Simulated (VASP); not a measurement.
Input:

```yaml
crystal:
  lattice:
    - [0.00000, 2.28594, 2.28594]
    - [2.28594, 0.00000, 2.28594]
    - [2.28594, 2.28594, 0.00000]
  atoms:
    - { symbol: Na, position: [0.00000, 0.00000, 0.00000] }
    - { symbol: F, position: [0.50000, 0.50000, 0.50000] }
```

Level of theory: r2SCAN meta-GGA, VASP's PBE PAW potentials (set 64) (plane waves; VASP 6.6.1). Numerical set-up: 520 eV cut-off, 13×13×13 Γ-centred mesh, Gaussian smearing of 0.010 eV, potentials Na_pv F.

**Question.** Give the direction-averaged independent-particle dielectric function (no local fields, no excitons; with so narrow a smearing, the structure above the gap carries the noise of the k-mesh).

**Answer.** 
```json
[
 {"ħω (eV)": "0.00", "ε₁": "1.79", "ε₂": "0.00"},
 {"ħω (eV)": "0.40", "ε₁": "1.79", "ε₂": "0.00"},
 {"ħω (eV)": "0.90", "ε₁": "1.79", "ε₂": "0.00"},
 {"ħω (eV)": "1.40", "ε₁": "1.79", "ε₂": "0.00"},
 {"ħω (eV)": "1.90", "ε₁": "1.80", "ε₂": "0.00"},
 {"ħω (eV)": "2.40", "ε₁": "1.81", "ε₂": "0.00"},
 {"ħω (eV)": "2.90", "ε₁": "1.82", "ε₂": "0.00"},
 {"ħω (eV)": "3.40", "ε₁": "1.83", "ε₂": "0.00"},
 {"ħω (eV)": "3.90", "ε₁": "1.85", "ε₂": "0.00"},
 {"ħω (eV)": "4.40", "ε₁": "1.87", "ε₂": "0.00"},
 {"ħω (eV)": "4.90", "ε₁": "1.90", "ε₂": "0.00"},
 {"ħω (eV)": "5.40", "ε₁": "1.93", "ε₂": "0.00"},
 {"ħω (eV)": "5.90", "ε₁": "1.98", "ε₂": "0.00"},
 {"ħω (eV)": "6.40", "ε₁": "2.04", "ε₂": "0.00"},
 {"ħω (eV)": "6.90", "ε₁": "2.13", "ε₂": "0.00"},
 {"ħω (eV)": "7.40", "ε₁": "2.31", "ε₂": "0.07"},
 {"ħω (eV)": "7.90", "ε₁": "2.30", "ε₂": "0.07"},
 {"ħω (eV)": "8.40", "ε₁": "2.10", "ε₂": "0.01"},
 {"ħω (eV)": "8.90", "ε₁": "2.10", "ε₂": "0.61"},
 {"ħω (eV)": "9.40", "ε₁": "2.04", "ε₂": "0.10"},
 {"ħω (eV)": "9.90", "ε₁": "1.95", "ε₂": "0.23"},
 {"ħω (eV)": "10.40", "ε₁": "2.17", "ε₂": "0.18"},
 {"ħω (eV)": "10.90", "ε₁": "1.83", "ε₂": "0.65"},
 {"ħω (eV)": "11.40", "ε₁": "2.15", "ε₂": "0.70"},
 {"ħω (eV)": "11.90", "ε₁": "1.91", "ε₂": "0.63"},
 {"ħω (eV)": "12.40", "ε₁": "1.83", "ε₂": "1.38"},
 {"ħω (eV)": "12.90", "ε₁": "1.60", "ε₂": "0.84"},
 {"ħω (eV)": "13.40", "ε₁": "1.55", "ε₂": "0.64"},
 {"ħω (eV)": "13.90", "ε₁": "1.75", "ε₂": "0.95"},
 {"ħω (eV)": "14.40", "ε₁": "2.25", "ε₂": "1.20"},
 {"ħω (eV)": "14.90", "ε₁": "1.25", "ε₂": "2.37"},
 {"ħω (eV)": "15.40", "ε₁": "0.76", "ε₂": "1.84"}
]
```
Absorption starts at the direct gap, 7.41 eV at Γ; the positions and heights of the narrow spikes in ε₂ above it depend on the k-mesh and smearing. ε₁(0) averages 1.79, so the electronic refractive index below the gap tends to √1.79 = 1.34.

The compound is NaF in the rock salt structure. It was relaxed first.
